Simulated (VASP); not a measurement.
# LiGeN (P1) in VASP: relaxation of cell and atoms with PBE

Aim: the relaxation of cell and atoms of LiGeN with PBE.

Everything below comes from runs of VASP 6.6.1. Logs are shortened: lines on timing, memory, paths and dates and some standing lists are left out, and cuts for length are marked.

## 1. The structure

The typed cell holds 12 atoms: a = 6.130 Å, b = 3.039 Å, c = 9.736 Å, α = 82.11°, β = 90.26°, γ = 59.54°.

The cell was built by a generator and needn't be a form met in nature.

## 2. Relaxation of cell and atoms, PBE

INCAR

```
SYSTEM = LiGeN
PREC = Normal
ENCUT = 520
EDIFF = 1E-5
ISMEAR = 0
SIGMA = 0.05
LREAL = Auto
LASPH = .TRUE.
NELM = 80
ALGO = Fast
ISIF = 3
LWAVE = .FALSE.
LCHARG = .FALSE.
GGA = PE
IBRION = 2
NSW = 110
EDIFFG = -0.03
ISYM = 0
KPAR = 2
```

KPOINTS

```
Automatic mesh
0
G
  4 7 2
  0 0 0
```

POSCAR

```
LiGeN
1.0
    6.1301697700      0.0089882700     -0.0462135100
    1.5363881900      2.6213578100     -0.0268071900
    0.0266193300      1.6326593900      9.5985684300
Li Ge N
4 4 4
Direct
    0.3334848700      0.9080851700      0.4974314700
    0.8373138600      0.8874866800      0.5005482100
    0.0707937700      0.9431007300      0.9967810700
    0.5706386200      0.9351372600      0.9999491300
    0.1162427100      0.7683356000      0.2713805600
    0.6281417000      0.7466043700      0.2730883400
    0.2119296000      0.3710659100      0.7641994900
    0.7077930000      0.4195494800      0.7735104700
    0.4876812000      0.3049359000      0.3810608400
    0.9742237600      0.3332110500      0.3744857600
    0.3735440800      0.6666618800      0.8702788700
    0.8839175800      0.6803816100      0.8728193200
```

Potentials or basis: VASP PAW PBE potentials, release 64 (Li_sv, Ge_d, N).

The run is started by

```
> cat potpaw_PBE.64/Li_sv/POTCAR potpaw_PBE.64/Ge_d/POTCAR potpaw_PBE.64/N/POTCAR > POTCAR
> mpirun -np 2 vasp_std > vasp.out
```

OUTCAR:

```text
SYSTEM = LiGeN
   PREC = Normal
   ENCUT = 520
   EDIFF = 1E-5
   ISMEAR = 0
   LREAL = Auto
   LASPH = .TRUE.
   NELM = 80
   ISIF = 3
   GGA = PE
   IBRION = 2
   NSW = 110
   EDIFFG = -0.03
   ISYM = 0

 ion  position               nearest neighbor table
   1  0.333  0.908  0.497-   9 2.09   9 2.10  10 2.15   5 2.76
   2  0.837  0.887  0.501-  10 2.05   9 2.09  10 2.18   6 2.74
   3  0.071  0.943  0.997-  11 2.10  12 2.10  12 2.14   5 2.64   8 2.76
   4  0.571  0.935  1.000-  11 2.12  12 2.14   6 2.63
   5  0.116  0.768  0.271-  10 1.92  10 2.08   9 2.15   3 2.64   1 2.76
   6  0.628  0.747  0.273-   9 1.93  10 2.00   9 2.11   4 2.63   2 2.74
   7  0.212  0.371  0.764-  11 1.97  11 2.00  12 2.10
   8  0.708  0.420  0.774-  12 1.95  12 2.02  11 2.07   3 2.76
   9  0.488  0.305  0.381-   6 1.93   1 2.09   2 2.09   1 2.10   6 2.11   5 2.15
  10  0.974  0.333  0.374-   5 1.92   6 2.00   2 2.05   5 2.08   1 2.15   2 2.18
  11  0.374  0.667  0.870-   7 1.97   7 2.00   8 2.07   3 2.10   4 2.12
  12  0.884  0.680  0.873-   8 1.95   8 2.02   7 2.10   3 2.10   3 2.14   4 2.14

IMPORTANT INFORMATION: All symmetrisations will be switched off!
NOSYMM: (Re-)initialisation of all symmetry stuff for point group C_1.

----------------------------------------------------------------------------------------

                                     Primitive cell

  volume of cell :     154.2660

  direct lattice vectors                    reciprocal lattice vectors
     6.130169770  0.008988270 -0.046213510     0.163386962 -0.095600087  0.015807891
     1.536388190  2.621357810 -0.026807190    -0.001048355  0.381432675 -0.064876522
     0.026619330  1.632659390  9.598568430     0.000783719  0.000604999  0.104077122

  length of vectors
     6.130350552  3.038539791  9.736467592     0.189959379  0.386912067  0.104081831

  position of ions in fractional coordinates (direct lattice)
     0.333484870  0.908085170  0.497431470
     0.837313860  0.887486680  0.500548210
     0.070793770  0.943100730  0.996781070
     0.570638620  0.935137260  0.999949130
     0.116242710  0.768335600  0.271380560
     0.628141700  0.746604370  0.273088340
     0.211929600  0.371065910  0.764199490
     0.707793000  0.419549480  0.773510470
     0.487681200  0.304935900  0.381060840
     0.974223760  0.333211050  0.374485760
     0.373544080  0.666661880  0.870278870
     0.883917580  0.680381610  0.872819320

  ion indices of the primitive-cell ions
[... 107 lines left out ...]
  Fermi-wavevector in a.u.,A,eV,Ry     =   1.357727  2.565731 25.081274  1.843422
  Thomas-Fermi vector in A             =   2.484620
   LORBIT       =      0    0 simple, 1 ext, 2 COOP (PROOUT), +10 PAW based schemes
   GGA     = PE    functional components
   LHFCALC =     F    Hartree Fock is set to
   AEXX    =    0.0000 exact exchange contribution
   IVDW    =     0    specifies the selected vdW correction
   LEPSILON=     F    determine dielectric tensor
   LRPA    =     F    only Hartree local field effects (RPA)
 conjugate gradient relaxation of ions
 non-spin polarized calculation
 RMM-DIIS sequential band-by-band and
 Gauss-broadening in eV      SIGMA  =   0.05
  energy-cutoff  :      520.00
  volume of cell :      154.27
 maximum number of plane-waves:      4182
   NGX = 23   NGY = 11   NGZ = 37

--------------------------------------- Ionic step        1  -------------------------------------------

 number of electron      87.9999853 magnetization

 Free energy of the ion-electron system (eV)
  ---------------------------------------------------
  ext. energy  EPLUGINS =         0.00000000
  ---------------------------------------------------
  free energy    TOTEN  =       -62.35336755 eV

  energy without entropy =      -62.35336755  energy(sigma->0) =      -62.35336755

------------------------ aborting loop because EDIFF is reached ----------------------------------------

  FORCE on cell =-STRESS in cart. coord.  units (eV):
  Direction    XX          YY          ZZ          XY          YZ          ZX
  --------------------------------------------------------------------------------------
  -------------------------------------------------------------------------------------
  Total       -1.7494642      0.1279747      2.1919560     -0.2558722      1.6971176      1.1329710
  in kB      -18.1696055      1.3291211     22.7652410     -2.6574408     17.6259428     11.7668233
  external PRESSURE =       1.9749189 kB  Pullay stress =       0.0000000 kB
[... 119 lines left out ...]
  FREE ENERGIE OF THE ION-ELECTRON SYSTEM (eV)
  ---------------------------------------------------
  free  energy   TOTEN  =       -62.5673415582 eV

  energy  without entropy=      -62.5673415582  energy(sigma->0) =      -62.56734156

[... ionic steps 4 to 17 ...]

--------------------------------------- Ionic step       18  -------------------------------------------

 number of electron      87.9999933 magnetization

------------------------ aborting loop because EDIFF is reached ----------------------------------------
[... 87 lines left out ...]
--------------------------------------- Ionic step       20  -------------------------------------------

 number of electron      87.9999938 magnetization

 Free energy of the ion-electron system (eV)
  ---------------------------------------------------
  ext. energy  EPLUGINS =         0.00000000
  ---------------------------------------------------
  free energy    TOTEN  =       -62.66250202 eV

  energy without entropy =      -62.66250202  energy(sigma->0) =      -62.66250202

 E-fermi :   4.4768     XC(G=0): -10.2215

 val. band max:        4.2661457647   @ k =   0.5000   0.1429  -0.0000
 cond. band min:       5.6238958054   @ k =   0.0000   0.0000   0.0000
 fundamental gap:      1.3577500406
 Fermi energy:         4.4767509496

 k-point     1 :       0.0000    0.0000    0.0000
  band No.  band energies     occupation
      1     -40.7733      2.00000
      2     -40.7572      2.00000
      3     -40.7517      2.00000
      4     -40.7354      2.00000
      5     -19.8871      2.00000
      6     -19.8277      2.00000
[... 1309 lines left out ...]
     51       9.5788      0.00000
     52       9.9548      0.00000

 [... further k-points ...]

------------------------ aborting loop because EDIFF is reached ----------------------------------------

  FORCE on cell =-STRESS in cart. coord.  units (eV):
  Direction    XX          YY          ZZ          XY          YZ          ZX
  --------------------------------------------------------------------------------------
  -------------------------------------------------------------------------------------
  Total        0.0365776     -0.0231413      0.0556164      0.0195513     -0.0025333      0.0123329
  in kB        0.3847702     -0.2434298      0.5850441      0.2056658     -0.0266489      0.1297335
  external PRESSURE =       0.2421282 kB  Pullay stress =       0.0000000 kB
[... 27 lines left out ...]
  FREE ENERGIE OF THE ION-ELECTRON SYSTEM (eV)
  ---------------------------------------------------
  free  energy   TOTEN  =       -62.6625020156 eV

  energy  without entropy=      -62.6625020156  energy(sigma->0) =      -62.66250202

 reached required accuracy - stopping structural energy minimisation
```

OSZICAR:

```text
N       E                     dE             d eps       ncg     rms          rms(c)
DAV:   1     0.112161145306E+04    0.11216E+04   -0.39920E+04  3800   0.387E+03
DAV:   2     0.192461826303E+03   -0.92915E+03   -0.90010E+03  3120   0.104E+03
[... 329 lines left out ...]
DAV:   1    -0.626627497783E+02   -0.71231E-03   -0.16289E-01  3796   0.252E+00    0.155E-01
RMM:   2    -0.626625726014E+02    0.17718E-03   -0.36675E-03  4008   0.459E-01    0.818E-02
RMM:   3    -0.626624705417E+02    0.10206E-03   -0.99190E-04  4137   0.227E-01    0.209E-02
RMM:   4    -0.626624863456E+02   -0.15804E-04   -0.29544E-04  4693   0.123E-01    0.111E-02
RMM:   5    -0.626624974252E+02   -0.11080E-04   -0.13811E-04  4263   0.708E-02    0.669E-03
RMM:   6    -0.626625020156E+02   -0.45904E-05   -0.59443E-05  3290   0.470E-02
  20 F= -.62662502E+02 E0= -.62662502E+02  d E =-.463438E-03
```

Run time: 28 min. Hardware: 2 MPI ranks of Intel Xeon Platinum 8488C (Sapphire Rapids), shared host; peak memory 0.28 GiB.

The run converged, but some of its settings lie outside the range that counts as converged, so its numbers aren't taken as properties of the crystal.

What came out:

```
Free energy                            : -62.6625 eV
Relaxed volume                         : 12.69 Å³/atom
Relaxed cell                           : a = 6.040 Å, b = 3.022 Å, c = 9.784 Å, α = 81.32°, β = 89.92°, γ = 60.01°
Space group after relaxing (to 0.05 Å) : Cm (No. 8)
Energy gained by relaxing              : 25.8 meV/atom
Ionic steps                            : 20
Largest force after relaxing           : 0.026 eV/Å
Band gap on the k mesh                 : 1.36 eV
```

Caveat: the cutoff is under 1.25 times the usual one of these potentials, so pressure, stress and relaxed cells hold a basis-set (Pulay) error; an odd mesh through Γ misses points on the zone boundary, where band edges often lie.
